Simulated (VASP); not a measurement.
All values below come from PBEsol GGA, VASP's PBE PAW potentials (set 64) (plane waves; VASP).

VASP input:

### KPOINTS
```
Automatic mesh
0
Gamma
7 7 6
0 0 0
```

### POSCAR
```
CaGaGeH
1.0
  4.1007648255   0.0000000000   0.0000000000
 -2.0503824128   3.5513669371   0.0000000000
  0.0000000000   0.0000000000   4.6182356372
Ca Ga Ge H
1 1 1 1
Cart
 -0.0000020504   2.3675791419   4.6000974747
  0.0000000000   0.0000000000   2.5961645391
  2.0503844631   1.1837877952   1.9522967667
  0.0000000000   0.0000000000   4.3311473974
```

INCAR:
```
# general
SYSTEM  = CaGaGeH
PREC    = Accurate
ENCUT   = 400
LREAL   = F
LASPH   = T

# electronic loop
EDIFF   = 1E-7
NELM    = 100
ALGO    = Normal
LMAXMIX = 4

# smearing
ISMEAR  = -5

# functional
GGA     = PS

# ions
ISIF    = 2

# output
LWAVE   = F
LCHARG  = T
LORBIT  = 11
NEDOS   = 601

# other
LEFG    = T
```

POTCAR, in this order: Ca_sv Ga_d Ge_d H (PBE.64 set). Program: vasp_std.

Output

OSZICAR:
```
       N       E                     dE             d eps       ncg     rms          rms(c)
DAV:   1     0.270673456161E+03    0.27067E+03   -0.17101E+04  1918   0.289E+03
DAV:   2     0.184443883952E+02   -0.25223E+03   -0.24985E+03  1875   0.577E+02
DAV:   3    -0.135755262366E+02   -0.32020E+02   -0.31962E+02  2281   0.159E+02
DAV:   4    -0.159819269340E+02   -0.24064E+01   -0.24044E+01  3414   0.368E+01
DAV:   5    -0.160267755955E+02   -0.44849E-01   -0.44846E-01  2343   0.394E+00    0.538E+00
DAV:   6    -0.157005149006E+02    0.32626E+00   -0.50187E-01  3194   0.881E+00    0.292E+00
DAV:   7    -0.156088421662E+02    0.91673E-01   -0.36284E-01  2648   0.426E+00    0.506E-01
DAV:   8    -0.156092179904E+02   -0.37582E-03   -0.42327E-02  2755   0.160E+00    0.214E-01
DAV:   9    -0.156090013470E+02    0.21664E-03   -0.40633E-03  2547   0.428E-01    0.538E-02
DAV:  10    -0.156090510032E+02   -0.49656E-04   -0.33997E-04  2708   0.128E-01    0.214E-02
DAV:  11    -0.156090567744E+02   -0.57711E-05   -0.46905E-05  3125   0.403E-02    0.113E-02
DAV:  12    -0.156090582929E+02   -0.15185E-05   -0.88728E-06  2296   0.263E-02    0.210E-03
DAV:  13    -0.156090583455E+02   -0.52571E-07   -0.65983E-07  2011   0.681E-03
   1 F= -.15609058E+02 E0= -.15609058E+02  d E =0.000000E+00
```

OUTCAR:
```
------------------------ aborting loop because EDIFF is reached ----------------------------------------
  FORCE on cell =-STRESS in cart. coord.  units (eV):
  Direction    XX          YY          ZZ          XY          YZ          ZX
  --------------------------------------------------------------------------------------
  Total       -0.0222949     -0.0222949      0.0602091      0.0000000      0.0000000      0.0000000
  in kB       -0.5311044     -0.5311046      1.4342881      0.0000000      0.0000000      0.0000000
  external PRESSURE =       0.1240264 kB  Pullay stress =       0.0000000 kB
  volume of cell :       67.26
      direct lattice vectors                 reciprocal lattice vectors
     4.100764825  0.000000000  0.000000000     0.243856949  0.140790859  0.000000000
    -2.050382413  3.551366937  0.000000000     0.000000000  0.281581717  0.000000000
     0.000000000  0.000000000  4.618235637     0.000000000  0.000000000  0.216532910
  FREE ENERGIE OF THE ION-ELECTRON SYSTEM (eV)
  ---------------------------------------------------
  free  energy   TOTEN  =       -15.6090583455 eV

  energy  without entropy=      -15.6090583455  energy(sigma->0) =      -15.60905835

 total charge

# of ion       s       p       d       tot
------------------------------------------
    1        2.028   5.839   0.287   8.153
    2        0.893   0.895   9.988  11.775
    3        1.121   1.337   9.989  12.446
    4        0.525   0.009   0.000   0.534
--------------------------------------------------
tot          4.567   8.079  20.263  32.909

 Electric field gradients after diagonalization (V/A^2)
 (convention: |V_zz| > |V_xx| > |V_yy|)
----------------------------------------------------------------------
 ion       V_xx      V_yy      V_zz     asymmetry (V_yy - V_xx)/ V_zz
----------------------------------------------------------------------
   1      -7.010    -7.007    14.017       0.000
   2     -21.693   -21.689    43.381       0.000
   3      21.525    21.524   -43.049       0.000
   4      -1.676    -1.676     3.352       0.000
```
(Selected blocks of OUTCAR.)

**OUTCAR**
```
 val. band max:        5.0321964922   @ k =   0.0000   0.0000   0.5000

 cond. band min:       5.2855198244   @ k =   0.4286   0.0000   0.1667


 Fermi energy:         5.0925917397

 k-point     1 :       0.0000    0.0000    0.0000
  band No.  band energies     occupation
      1     -36.0976      2.00000
      2     -19.2040      2.00000
      3     -19.2040      2.00000
      4     -19.1480      2.00000
      5     -19.1480      2.00000
      6     -19.1395      2.00000
      7     -17.2747      2.00000
      8     -17.1562      2.00000
      9     -17.1562      2.00000
     10     -10.2754      2.00000
     11     -10.2121      2.00000
     12     -10.2121      2.00000
     13     -10.1564      2.00000
     14     -10.1564      2.00000
     15      -6.3113      2.00000
     16       0.0145      2.00000
     17       2.6746      2.00000
     18       4.0660      2.00000
     19       4.0660      2.00000
     20       5.8249      0.00000
     21       8.0597      0.00000
     22       8.0598      0.00000
     23       8.4325      0.00000

 k-point     2 :       0.1429    0.0000    0.0000
  band No.  band energies     occupation
      1     -36.0964      2.00000
      2     -19.2042      2.00000
      3     -19.2028      2.00000
      4     -19.1487      2.00000
      5     -19.1479      2.00000
      6     -19.1388      2.00000
      7     -17.2713      2.00000
      8     -17.1755      2.00000
      9     -17.1602      2.00000
     10     -10.2713      2.00000
     11     -10.2151      2.00000
     12     -10.2074      2.00000
     13     -10.1580      2.00000
     14     -10.1554      2.00000
     15      -6.0758      2.00000
     16      -0.1884      2.00000
     17       2.6587      2.00000
     18       3.0740      2.00000
     19       3.7912      2.00000
     20       6.4742      0.00000
     21       7.4622      0.00000
     22       7.8955      0.00000
     23       8.1999      0.00000

 k-point     3 :       0.2857    0.0000    0.0000
...
```

The structure comes from a computed database's CaGaGeH entry (P3m1); how it stands against other phases isn't given here. It was relaxed first, which changed the volume by -6 %.
